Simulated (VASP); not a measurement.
```xyz
6
Lattice="1.5699 -2.7192 0.0000 1.5699 2.7192 0.0000 0.0000 0.0000 12.3724" Properties=species:S:1:pos:R:3 pbc="T T T"
Mo     1.5699     0.9064     3.0931
Mo     1.5699    -0.9064     9.2793
S      1.5699     0.9064    10.8378
S      1.5699    -0.9064     4.6516
S      1.5699    -0.9064     1.5346
S      1.5699     0.9064     7.7208
```

Level of theory: PBEsol GGA, VASP's PBE PAW potentials (set 64) (plane waves; VASP). Numerical set-up: 500 eV cut-off, 8×8×2 Γ-centred mesh, Gaussian smearing of 0.050 eV, potentials Mo_sv S.

Without a dispersion term in the relaxation, distances and binding between the weakly bound layers, chains or molecules are unreliable, and so is what depends on them.

Task: The ions, cell shape and volume are relaxed. What does this cell relax into?

Result: 
```xyz
6
Lattice="1.5700 -2.7194 0.0000 1.5700 2.7194 0.0000 0.0000 0.0000 12.5166" Properties=species:S:1:pos:R:3 pbc="T T T"
Mo     1.5700     0.9065     3.1291
Mo     1.5700    -0.9065     9.3874
S      1.5700     0.9065    10.9470
S      1.5700    -0.9065     4.6888
S      1.5700    -0.9065     1.5695
S      1.5700     0.9065     7.8278
```
Space group P6_3/mmc (194), at a tolerance of 0.03 Å.

Task: How do energy and volume change from the first to the last step?

Result: The energy (σ→0) changes by -0.3 meV/atom and the volume by +1.2 %, in 9 ionic steps.

| step | E(σ→0) (eV) | max force (eV/Å) | pressure (GPa) | volume (Å³) |
|---|---|---|---|---|
| 1 | -46.9018 | 0.007 | 0.31 | 105.64 |
| 2 | -46.9015 | 0.096 | -0.49 | 106.16 |
| 3 | -46.9021 | 0.035 | 0.00 | 105.85 |
| 4 | -46.9023 | 0.033 | -0.02 | 105.95 |
| 5 | -46.9029 | 0.026 | -0.07 | 106.27 |
| 6 | -46.9035 | 0.013 | -0.16 | 106.90 |
| 7 | -46.9037 | 0.017 | 0.13 | 106.80 |
| 8 | -46.9037 | 0.014 | 0.12 | 106.81 |
| 9 | -46.9037 | 0.005 | 0.10 | 106.88 |

The compound is MoS2 in the 2H layered structure. This run relaxes it. Symmetry was kept, so distortions that lower it aren't found.
